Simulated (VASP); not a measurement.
# Ag3Sb (P1) in VASP: single point with LDA

Aim: the single point of Ag3Sb with LDA.

Program: VASP 6.6.1. These are calculated values, not measurements. Logs are shortened: lines on timing, memory, paths and dates and some standing lists are left out, and cuts for length are marked.

### 1 The structure

The typed cell holds 8 atoms: a = 5.947 Å, b = 4.791 Å, c = 5.176 Å, α = 90.24°, β = 90.41°, γ = 89.30°.

The cell was built by a generator and needn't be a form met in nature.

### 2 Single point, LDA

Contents of INCAR:

```
SYSTEM = Ag3Sb
PREC     = Accurate       ! precision mode
ENCUT    = 520            ! plane-wave cutoff, eV
EDIFF    = 1E-6           ! SCF threshold, eV
ISMEAR   = -1             ! smearing method
SIGMA    = 0.1            ! smearing width, eV
LREAL    = .FALSE.        ! projectors in reciprocal space
LASPH    = .TRUE.         ! aspherical terms in the spheres
NELM     = 100            ! most SCF steps
ALGO     = Fast           ! electronic algorithm
ISIF     = 2              ! what is computed and relaxed
LWAVE    = .FALSE.        ! write WAVECAR
LCHARG   = .TRUE.         ! write CHGCAR
GGA      = CA             ! functional
LELF     = .TRUE.         ! ELF
LVHAR    = .TRUE.       
NBANDS   = 48             ! bands
```

Contents of KPOINTS:

```
Automatic mesh
0
Gamma
  3 4 4
  0 0.5 0.5
```

Contents of POSCAR:

```
Ag3Sb
1.0
    5.9464018800      0.0361293800     -0.0209612500
    0.0292539700      4.7905104300     -0.0100648500
   -0.0183367500     -0.0108745900      5.1762621800
Ag Sb
6 2
Direct
    0.2586330000      0.0056620000      0.8369620000
    0.7576860000      0.0002430000      0.8419130000
    0.7550080000      0.4932030000      0.1712490000
    0.2497780000      0.5076300000      0.1559930000
    0.9989130000      0.4978070000      0.6745370000
    0.5005630000      0.0038770000      0.3227870000
    0.9918910000      0.0172790000      0.3216050000
    0.4987500000      0.4924320000      0.6638870000
```

Potentials or basis: VASP PAW LDA potentials, release 64 (Ag, Sb).

On the command line:

```
> cat potpaw_LDA.64/Ag/POTCAR potpaw_LDA.64/Sb/POTCAR > POTCAR
> mpirun -np 1 vasp_std > vasp.out
```

OUTCAR:

```text
SYSTEM = Ag3Sb
   PREC = Accurate
   ENCUT = 520
   EDIFF = 1E-6
   ISMEAR = -1
   LREAL = .FALSE.
   LASPH = .TRUE.
   NELM = 100
   ISIF = 2
   GGA = CA

 ion  position               nearest neighbor table
   1  0.259  0.006  0.837-   6 2.89   8 2.90   4 2.91   4 2.91   5 2.93   8 2.97   2 2.97   7 2.98
                             2 2.98   5 3.01   6 3.03   7 3.09
   2  0.758  0.000  0.842-   7 2.84   3 2.91   5 2.92   6 2.93   5 2.93   8 2.95   1 2.97   3 2.97
                             1 2.98   8 3.03   7 3.04   6 3.08
   3  0.755  0.493  0.171-   7 2.78   2 2.91   6 2.92   4 2.95   5 2.96   6 2.97   5 2.97   2 2.97
                             8 2.98   7 2.99   4 3.00   8 3.03
   4  0.250  0.508  0.156-   5 2.90   1 2.91   1 2.91   6 2.94   3 2.95   6 2.95   7 2.95   8 2.96
                             7 2.99   3 3.00   8 3.01   5 3.08
   5  0.999  0.498  0.675-   4 2.90   2 2.92   1 2.93   7 2.93   2 2.93   3 2.96   3 2.97   8 2.97
                             8 2.97   1 3.01   4 3.08   7 3.09
   6  0.501  0.004  0.323-   1 2.89   3 2.92   7 2.92   8 2.93   2 2.93   4 2.94   4 2.95   3 2.97
                             7 3.02   8 3.03   1 3.03   2 3.08
   7  0.992  0.017  0.322-   3 2.78   2 2.84   6 2.92   5 2.93   4 2.95   1 2.98   3 2.99   4 2.99
                             6 3.02   2 3.04   5 3.09   1 3.09
   8  0.499  0.492  0.664-   1 2.90   6 2.93   2 2.95   4 2.96   1 2.97   5 2.97   5 2.97   3 2.98
                             4 3.01   6 3.03   3 3.03   2 3.03

  LATTYP: Found a triclinic cell.
 ALAT       =     7.0380844554
 B/A-ratio  =     0.7354708677
 C/A-ratio  =     1.5934481622
 COS(alpha) =     0.0001459463
 COS(beta)  =     0.5772281764
 COS(gamma) =     0.7325961523

  Lattice vectors:

 A1 = (  -0.0109172200,  -4.7796358400,  -5.1661973300)
 A2 = (   0.0183367500,   0.0108745900,  -5.1762621800)
 A3 = (   5.8878939400,  -9.5448914800,  -0.0008315500)

Analysis of symmetry for initial positions (statically):
=====================================================================
 Subroutine PRICEL returns:
 Original cell was already a primitive cell.

 Routine SETGRP: Setting up the symmetry group for a
 triclinic supercell.

 Subroutine GETGRP returns: Found  1 space group operations
 (whereof  1 operations were pure point group operations)
 out of a pool of  2 trial point group operations.

The static configuration has the point symmetry C_1 .

Analysis of symmetry for dynamics (positions and initial velocities):
=====================================================================
 Subroutine PRICEL returns:
 Original cell was already a primitive cell.

 Routine SETGRP: Setting up the symmetry group for a
 triclinic supercell.

 Subroutine GETGRP returns: Found  1 space group operations
 (whereof  1 operations were pure point group operations)
 out of a pool of  2 trial point group operations.

The dynamic configuration has the point symmetry C_1 .

 Subroutine INISYM returns: Found  1 space group operations
 (whereof  1 operations are pure point group operations),
 and found     1 'primitive' translations

----------------------------------------------------------------------------------------

                                     Primitive cell

  volume of cell :     147.4446

  direct lattice vectors                    reciprocal lattice vectors
     5.946401880  0.036129380 -0.020961250     0.168177248 -0.001025752  0.000593608
     0.029253970  4.790510430 -0.010064850    -0.001266830  0.208754671  0.000434076
    -0.018336750 -0.010874590  5.176262180     0.000678570  0.000401754  0.193192844

  length of vectors
     5.946548581  4.790610324  5.176306081     0.168181424  0.208758966  0.193194453

  position of ions in fractional coordinates (direct lattice)
     0.258633000  0.005662000  0.836962000
     0.757686000  0.000243000  0.841913000
     0.755008000  0.493203000  0.171249000
     0.249778000  0.507630000  0.155993000
     0.998913000  0.497807000  0.674537000
     0.500563000  0.003877000  0.322787000
     0.991891000  0.017279000  0.321605000
     0.498750000  0.492432000  0.663887000

  ion indices of the primitive-cell ions
   primitive index   ion index
                 1           1
                 2           2
                 3           3
                 4           4
                 5           5
                 6           6
                 7           7
                 8           8

----------------------------------------------------------------------------------------

 KPOINTS: Automatic mesh

Automatic generation of k-mesh.
 Grid dimensions read from file:
 generate k-points for:    3    4    4

 Generating k-lattice:

  Cartesian coordinates                     Fractional coordinates (reciprocal lattice)
     0.056059083 -0.000341917  0.000197869     0.333333333 -0.000000000  0.000000000
    -0.000316707  0.052188668  0.000108519    -0.000000000  0.250000000  0.000000000
     0.000169642  0.000100438  0.048298211     0.000000000  0.000000000  0.250000000

  Length of vectors
     0.056060475  0.052189742  0.048298613

  Shift w.r.t. Gamma in fractional coordinates (k-lattice)
     0.000000000  0.500000000  0.500000000

 Subroutine IBZKPT returns following result:
 ===========================================

 Found     24 irreducible k-points:

 Following reciprocal coordinates:
            Coordinates               Weight
  0.000000  0.125000  0.125000      2.000000
  0.333333  0.125000  0.125000      2.000000
 -0.333333  0.125000  0.125000      2.000000
  0.000000  0.375000  0.125000      2.000000
  0.333333  0.375000  0.125000      2.000000
 -0.333333  0.375000  0.125000      2.000000
[... 16 lines left out ...]
  0.333333 -0.125000  0.375000      2.000000
 -0.333333 -0.125000  0.375000      2.000000
   k-points           NKPTS =     24   k-points in BZ     NKDIM =     24   number of bands    NBANDS=     48
   number of dos      NEDOS =    301   number of ions     NIONS =      8
   total plane-waves  NPLWV =  69120
   dimension x,y,z NGX =    48 NGY =   36 NGZ =   40
   dimension x,y,z NGXF=    96 NGYF=   72 NGZF=   80
   ions per type =               6   2
   NGX,Y,Z   is equivalent  to a cutoff of  13.42, 12.49, 12.85 a.u.
   NGXF,Y,Z  is equivalent  to a cutoff of  26.84, 24.99, 25.69 a.u.
 SYSTEM =  Ag3Sb
   PREC   = accura    normal or accurate (medium, high low for compatibility)
   ISTART =      0    job   : 0-new  1-cont  2-samecut
   ICHARG =      2    charge: 1-file 2-atom 10-const
   ISPIN  =      1    spin polarized calculation?
   LNONCOLLINEAR =      F non collinear calculations
   LSORBIT =      F    spin-orbit coupling
   LASPH  =      T    aspherical Exc in radial PAW
   ENCUT  =  520.0 eV  38.22 Ry    6.18 a.u.  11.06  8.91  9.62*2*pi/ulx,y,z
   NELM   =    100;   NELMIN=  2; NELMDL= -5     # of ELM steps
   EDIFF  = 0.1E-05   stopping-criterion for ELM
   LREAL  =      F    real-space projection
[... 7 lines left out ...]
   TEBEG  =    0.0;   TEEND  =   0.0 temperature during run
   PSTRESS=    0.0 pullay stress
   NELECT =      76.0000    total number of electrons
   NUPDOWN=      -1.0000    fix difference up-down
   EMIN   =  10.00;   EMAX   =-10.00  energy-range for DOS
   EFERMI =   0.00;   METHOD = LEGACY
   ISMEAR =    -1;   SIGMA  =   0.10  broadening in eV -4-tet -1-fermi 0-gaus
   EFERMI_NEDOS =   21; number of points for ismear=-14 and -15
   IALGO  =     68    algorithm
   IMIX   =      4    mixing-type and parameters
     AMIX     =   0.40;   BMIX     =  1.00
     AMIX_MAG =   1.60;   BMIX_MAG =  1.00
  volume/ion in A,a.u.               =      18.43       124.38
  Fermi-wavevector in a.u.,A,eV,Ry     =   1.312612  2.480477 23.442164  1.722950
  Thomas-Fermi vector in A             =   2.442992
   LORBIT       =      0    0 simple, 1 ext, 2 COOP (PROOUT), +10 PAW based schemes
   GGA     = CA    functional components
   LHFCALC =     F    Hartree Fock is set to
   AEXX    =    0.0000 exact exchange contribution
   IVDW    =     0    specifies the selected vdW correction
   LEPSILON=     F    determine dielectric tensor
   LRPA    =     F    only Hartree local field effects (RPA)
 non-spin polarized calculation
 RMM-DIIS sequential band-by-band and
  energy-cutoff  :      520.00
  volume of cell :      147.44
 maximum number of plane-waves:      3988
 NGX is ok and might be reduce to    48
   NGX = 23   NGY = 17   NGZ = 19

 number of electron      76.0000010 magnetization

 Free energy of the ion-electron system (eV)
  ---------------------------------------------------
  ext. energy  EPLUGINS =         0.00000000
  ---------------------------------------------------
  free energy    TOTEN  =       -32.04829398 eV

  energy without entropy =      -31.97965792  energy(sigma->0) =      -32.01397595

 E-fermi :   9.3060     XC(G=0): -12.1375

 val. band max:        9.3006061503   @ k =   0.3333   0.1250   0.1250
 cond. band min:       9.3834336750   @ k =  -0.0000  -0.1250   0.1250
 fundamental gap:      0.0828275247
 Fermi energy:         9.3059639006

 k-point     1 :       0.0000    0.1250    0.1250
  band No.  band energies     occupation
      1      -2.0812      2.00000
      2      -0.8304      2.00000
      3       2.7043      2.00000
      4       2.8255      2.00000
      5       2.8572      2.00000
      6       3.0871      2.00000
[... 40 lines left out ...]
     47      14.5748      0.00000
     48      15.4307      0.00000

 k-point     2 :       0.3333    0.1250    0.1250
  band No.  band energies     occupation
      1      -1.7318      2.00000
      2      -1.0392      2.00000
      3       2.3653      2.00000
      4       2.7042      2.00000
      5       2.9650      2.00000
      6       3.0523      2.00000
[... 1114 lines left out ...]
 k-point    24 :      -0.3333   -0.1250    0.3750
  band No.  band energies     occupation
      1      -1.4149      2.00000
      2      -1.0066      2.00000
      3       2.3785      2.00000
      4       2.5699      2.00000
      5       2.8749      2.00000
      6       3.0307      2.00000
[... 40 lines left out ...]
     47      14.7429      0.00000
     48      15.4330      0.00000

------------------------ aborting loop because EDIFF is reached ----------------------------------------

  FORCE on cell =-STRESS in cart. coord.  units (eV):
  Direction    XX          YY          ZZ          XY          YZ          ZX
  --------------------------------------------------------------------------------------
  -------------------------------------------------------------------------------------
  Total       -1.7094983     -2.0195948     -1.5140062     -0.4333163     -0.0036214      0.3280490
  in kB      -18.5759213    -21.9455227    -16.4516449     -4.7085453     -0.0393517      3.5646787
  external PRESSURE =     -18.9910296 kB  Pullay stress =       0.0000000 kB

 VOLUME and BASIS-vectors are now :
 -----------------------------------------------------------------------------
  energy-cutoff  :      520.00
  volume of cell :      147.44
      direct lattice vectors                 reciprocal lattice vectors
     5.946401880  0.036129380 -0.020961250     0.168177248 -0.001025752  0.000593608
     0.029253970  4.790510430 -0.010064850    -0.001266830  0.208754671  0.000434076
    -0.018336750 -0.010874590  5.176262180     0.000678570  0.000401754  0.193192844

 POSITION                                       TOTAL-FORCE (eV/Angst)
 -----------------------------------------------------------------------------------
      1.52275      0.02737      4.32686        -0.028030     -0.136392      0.085762
      4.49007      0.01938      4.34208        -0.152882     -0.150527     -0.028965
      4.50087      2.38811      0.86564        -0.118619      0.371033     -0.377459
      1.49727      2.43913      0.79712         0.004214      0.077213     -0.095657
      5.94213      2.41350      3.46563         0.023526      0.163214      0.130229
      2.97074      0.03315      1.66030        -0.110095     -0.159282     -0.057592
      5.89279      0.11511      1.64375         0.385610     -0.411458      0.258125
      2.96800      2.36980      3.42104        -0.003725      0.246198      0.085556
 -----------------------------------------------------------------------------------
    total drift:                               -0.000022      0.000187     -0.000055

  FREE ENERGIE OF THE ION-ELECTRON SYSTEM (eV)
  ---------------------------------------------------
  free  energy   TOTEN  =       -32.0482939782 eV

  energy  without entropy=      -31.9796579239  energy(sigma->0) =      -32.01397595
```

Run time: 88 s. Hardware: 1 thread of Intel Xeon 6975P-C (Granite Rapids), shared host; peak memory 0.27 GiB.

Results:

| Item | Value |
| --- | --- |
| Free energy | -32.0483 eV |
| Pressure | -1.9 GPa |
| Largest force | 0.620 eV/Å |
| Band gap on the k mesh | none (metal or under the smearing width) |

Forces on the atoms (eV/Å):
```
Ag  -0.028 -0.136  0.086
Ag  -0.153 -0.151 -0.029
Ag  -0.119  0.371 -0.377
Ag   0.004  0.077 -0.096
Ag   0.024  0.163  0.130
Ag  -0.110 -0.159 -0.058
Sb   0.386 -0.411  0.258
Sb  -0.004  0.246  0.086
```

Levels at points of the mesh, in eV from the Fermi level:
```csv
k point,band 36,band 37,band 38,band 39,band 40,band 41
"(0.00, 0.12, 0.12)",-1.38,-0.72,-0.24,-0.01,1.05,1.91
```

Spin-orbit coupling is left out, which matters for the levels of Sb.
